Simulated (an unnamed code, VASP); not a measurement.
## ZrSnSeS3 (1T-ZrSSe under 1T-SnS2, AC): VASP beside the unnamed code

One calculation is typed for both programs; each brings its own data sets. How far apart do they land? The cell is taken from a series of runs on this material, whose earlier steps may have relaxed, scaled, displaced or heated it; both programs get it as it stands.

Program: the unnamed code. Level of theory: plane waves, with VASP 6.6.1 beside it; PBE with D3(BJ). Results are calculated unless marked as measured.

### 1. Starting point

The cell holds 6 atoms: 1 Se, 1 Zr, 3 S and 1 Sn. Its edges and angles: a = 3.679 Å, b = 3.679 Å, c = 27.496 Å, α = 90.0°, β = 90.0°, γ = 120.0°. Vacuum lies along c.

As a file:

```xyz
6
Lattice="3.6788 0.0000 0.0000 -1.8394 3.1860 0.0000 0.0000 0.0000 27.4963" Properties=species:S:1:pos:R:3
Se    1.8394    1.0620    9.0000
Zr   -1.8394    3.1860   10.6568
S     0.0000    2.1240   12.0651
S     0.0000    2.1240   15.5390
S    -1.8394    3.1860   18.4963
Sn    1.8394    1.0620   17.0171
```

### 2. VASP: single point, PBE with D3(BJ)

With cell and atoms fixed, the geometry can't cause a difference; cores, projectors, grids and the points listed under the comparison can.

Lines of VASP's logs that name or quote its potential files are left out.

Contents of INCAR:

```
SYSTEM = ZrSnSeS3
PREC = Accurate
ENCUT = 400
EDIFF = 1E-06
NELM = 120
ISMEAR = -1
SIGMA = 0.02585
LREAL = .FALSE.
ALGO = Normal
GGA = PE
IVDW = 12
NBANDS = 31
LASPH = .TRUE.
LORBIT = 11
LWAVE = .FALSE.
LCHARG = .FALSE.
ISIF = 2
LDIPOL = .TRUE.
IDIPOL = 3
DIPOL = 0.5 0.5 0.502
LVHAR = .TRUE.
GGA_COMPAT = .FALSE.
EFERMI = MIDGAP
NELMDL = -8
KPAR = 2
```

Contents of POSCAR:

```
ZrSnSeS3
1.0
    3.6788294311      0.0000000000      0.0000000000
   -1.8394147156      3.1859597435      0.0000000000
    0.0000000000      0.0000000000     27.4963349444
Se Zr S Sn
1 1 3 1
Direct
    0.6666666667      0.3333333333      0.3273163503
    0.0000000000      1.0000000000      0.3875725258
    0.3333333334      0.6666666666      0.4387891244
    0.3333333334      0.6666666666      0.5651285099
    0.0000000000      1.0000000000      0.6726836497
    0.6666666667      0.3333333333      0.6188874185
```

Contents of KPOINTS:

```
Automatic mesh
0
Gamma
18 18 1
0 0 0
```

The projector-augmented-wave data sets are Se, Zr_sv, S and Sn_d (PBE family, release 64).

On the command line:

```sh
$ mpirun -np 2 vasp_std
```

Numbers of over 12 decimals in the logs are rounded to 6 here.

Log:

```text
[banner, memory and clock lines left out]
running    2 mpi-ranks, on    1 nodes
 distrk:  each k-point on    1 cores,    2 groups
 distr:  one band on    1 cores,    1 groups

 POSCAR found type information on POSCAR SeZrS Sn
 POSCAR found :  4 types and       6 ions
 LDA part: xc-table for (Slater+PW92), standard interpolation
 POSCAR, INCAR and KPOINTS ok, starting setup
 FFT: planning ... GRIDC
 FFT: planning ... GRID_SOFT
 FFT: planning ... GRID
 WAVECAR not read
 entering main loop
       N       E                     dE             d eps       ncg     rms          rms(c)
DAV:   1     0.436394479617E+03    0.43639E+03   -0.19544E+04  2574   0.117E+03
DAV:   2     0.161116988741E+02   -0.42028E+03   -0.41038E+03  2976   0.312E+02
DAV:   3    -0.329828857859E+02   -0.49095E+02   -0.48649E+02  3367   0.121E+02
DAV:   4    -0.358066756486E+02   -0.28238E+01   -0.28144E+01  3849   0.267E+01
DAV:   5    -0.360076946616E+02   -0.20102E+00   -0.20099E+00  3568   0.380E+00
DAV:   6    -0.360103490854E+02   -0.26544E-02   -0.26542E-02  3423   0.651E-01
DAV:   7    -0.360104521450E+02   -0.10306E-03   -0.10306E-03  3567   0.121E-01
DAV:   8    -0.360104572874E+02   -0.51424E-05   -0.51423E-05  3759   0.229E-02    0.171E+01
DAV:   9    -0.337612647512E+02    0.22492E+01   -0.67686E+00  2525   0.149E+01    0.906E+00
DAV:  10    -0.336790966978E+02    0.82168E-01   -0.10685E+00  3511   0.475E+00    0.340E+00
DAV:  11    -0.336836706243E+02   -0.45739E-02   -0.12092E-01  2915   0.208E+00    0.106E+00
DAV:  12    -0.336823971918E+02    0.12734E-02   -0.26214E-02  2854   0.874E-01    0.433E-01
DAV:  13    -0.336818459593E+02    0.55123E-03   -0.30935E-03  3573   0.372E-01    0.165E-01
DAV:  14    -0.336816523843E+02    0.19357E-03   -0.56957E-04  3213   0.145E-01    0.581E-02
[...]
DAV:  21    -0.336817496734E+02   -0.23808E-04   -0.16827E-06  2269   0.418E-03    0.275E-03
DAV:  22    -0.336817783329E+02   -0.28660E-04   -0.19945E-06  2216   0.602E-03    0.118E-03
DAV:  23    -0.336817905704E+02   -0.12238E-04   -0.64897E-07  1985   0.437E-03    0.639E-04
DAV:  24    -0.336817967480E+02   -0.61776E-05   -0.56355E-07  1868   0.273E-03    0.529E-04
DAV:  25    -0.336818006134E+02   -0.38654E-05   -0.13214E-07  1829   0.159E-03    0.676E-04
DAV:  26    -0.336818048577E+02   -0.42443E-05   -0.22756E-07  1860   0.179E-03    0.403E-04
DAV:  27    -0.336818063564E+02   -0.14987E-05   -0.63635E-08  1798   0.948E-04    0.208E-04
DAV:  28    -0.336818072040E+02   -0.84769E-06   -0.37592E-08  1819   0.734E-04
   1 F= -.35357067E+02 E0= -.35357065E+02  d E =-.427209E-05
```

Parts of OUTCAR (step 2):

```text
ion  position               nearest neighbor table
   1  0.667  0.333  0.327-   2 2.69   2 2.69   2 2.69
   2  0.000  0.000  0.388-   3 2.55   3 2.55   3 2.55   1 2.69   1 2.69   1 2.69
   3  0.333  0.667  0.439-   2 2.55   2 2.55   2 2.55
   4  0.333  0.667  0.565-   6 2.59   6 2.59   6 2.59
   5  0.000  0.000  0.673-   6 2.59   6 2.59   6 2.59
   6  0.667  0.333  0.619-   4 2.59   4 2.59   4 2.59   5 2.59   5 2.59   5 2.59

  LATTYP: Found a hexagonal cell.
 ALAT       =     3.6788294311
 C/A-ratio  =     7.4742076140

 Subroutine GETGRP returns: Found  6 space group operations
 (whereof  6 operations were pure point group operations)

The static configuration has the point symmetry C_3v.

 Found     37 irreducible k-points:

   k-points           NKPTS =     37   k-points in BZ     NKDIM =     37   number of bands    NBANDS=     31

   dimension x,y,z NGX =    24 NGY =   24 NGZ =  180
   dimension x,y,z NGXF=    48 NGYF=   48 NGZF=  360

   ENCUT  =  400.0 eV  29.40 Ry    5.42 a.u.   6.00  6.00 44.84*2*pi/ulx,y,z

   NELECT =      50.0000    total number of electrons

 k-points in reciprocal lattice and weights: Automatic mesh
   0.00000000  0.00000000  0.00000000       0.003
   0.05555556  0.00000000  0.00000000       0.019
   0.11111111  0.00000000  0.00000000       0.019
   0.16666667  0.00000000  0.00000000       0.019
   0.22222222 -0.00000000  0.00000000       0.019
   0.27777778  0.00000000  0.00000000       0.019
   0.33333333  0.00000000  0.00000000       0.019
   0.38888889  0.00000000  0.00000000       0.019
   0.44444444 -0.00000000  0.00000000       0.019
[...]
0.33333333  0.27777778  0.00000000       0.037
   0.33333333  0.33333333  0.00000000       0.006

 dipolmoment           0.000000      0.000000     -0.010041 electrons x Angstroem

 average (electrostatic) potential at core
       1 -58.3447       2 -85.2016       3 -91.9716       4 -92.4252       5 -92.4074
       6-108.4927

 E-fermi :  -0.7843

 k-point     1 :       0.0000    0.0000    0.0000
  band No.  band energies     occupation
    ...
     21      -2.2598      2.00000
     22      -2.2598      2.00000
     23      -2.1567      2.00000
     24      -0.9706      1.99852
     25      -0.9706      1.99852
     26       0.2612      0.00000
     27       0.2612      0.00000
     28       0.2612      0.00000
     29       1.0462      0.00000
     30       1.6748      0.00000
    ...

 k-point     2 :       0.0556    0.0000    0.0000
  band No.  band energies     occupation
    ...
     21      -2.3900      2.00000
     22      -2.2168      2.00000
     23      -2.0833      2.00000
     24      -1.2457      2.00000
     25      -1.0939      1.99999
     26       0.3133      0.00000
     27       0.4016      0.00000
     28       0.4084      0.00000
     29       1.1153      0.00000
     30       1.8721      0.00000
    ...

 k-point     3 :       0.1111    0.0000    0.0000
  band No.  band energies     occupation
    ...
     21      -2.7519      2.00000
     22      -2.1701      2.00000
     23      -2.0289      2.00000
     24      -1.7459      2.00000
     25      -1.3493      2.00000
     26       0.3152      0.00000
     27       0.6747      0.00000
     28       0.7045      0.00000
     29       1.2775      0.00000
     30       2.2758      0.00000
    ...

 Edisp (eV)   -1.67526

  Total      -0.08730    -0.08730    -0.03968     0.00000     0.00000    -0.00000
  in kB      -0.43399    -0.43399    -0.19727     0.00000     0.00000    -0.00000
  external pressure =       -0.36 kB  Pullay stress =        0.00 kB

  energy-cutoff  :      400.00
  volume of cell :      322.27
      direct lattice vectors                 reciprocal lattice vectors
     3.678829431  0.000000000  0.000000000     0.271825595  0.156938581  0.000000000
    -1.839414716  3.185959744  0.000000000     0.000000000  0.313877161  0.000000000
     0.000000000  0.000000000 27.496334944     0.000000000  0.000000000  0.036368483

 POSITION                                       TOTAL-FORCE (eV/Angst)
 -----------------------------------------------------------------------------------
      1.83941      1.06199      9.00000         0.000000     -0.000000     -0.017470
      0.00000      0.00000     10.65682         0.000000      0.000000      0.003526
      0.00000      2.12397     12.06509         0.000000     -0.000000      0.012774
      0.00000      2.12397     15.53896         0.000000     -0.000000      0.006275
      0.00000      0.00000     18.49633        -0.000000      0.000000     -0.003849
      1.83941      1.06199     17.01714         0.000000      0.000000     -0.001256
 -----------------------------------------------------------------------------------
    total drift:                               -0.000001      0.000000     -0.000116

  FREE ENERGIE OF THE ION-ELECTRON SYSTEM (eV)
  ---------------------------------------------------
  free  energy   TOTEN  =       -35.3570673815 eV

  energy  without entropy=      -35.3570631094  energy(sigma->0) =      -35.35706525

 vacuum level on the upper side and lower side of the slab         4.628         4.783

 total charge
# of ion       s       p       d       tot
------------------------------------------
    1        1.466   2.395   0.028   3.889
    2        2.172   6.018   1.470   9.660
    3        1.345   2.421   0.000   3.766
    4        1.366   2.330   0.000   3.696
    5        1.364   2.331   0.000   3.695
    6        1.019   1.022  10.136  12.177
--------------------------------------------------
tot          8.732  16.517  11.633  36.883

[... 3 further parts left out ...]
```

(Continued in part 2 of 2.)

[Lines on the potential files, build, host, timing and source positions are cut from VASP's logs without a mark.]

[Logs are printed without paths, hosts, clocks, repeated set-up lines and the standing remarks that a program may print on its own settings, such as how far it seeks lower states.]

[Hosts, paths, dates, database ids (printed as entryN), source tags and the programs' standing remarks are cut or masked in the printed files.]

[VASP runs that did not converge can be left out without a line of their own.]
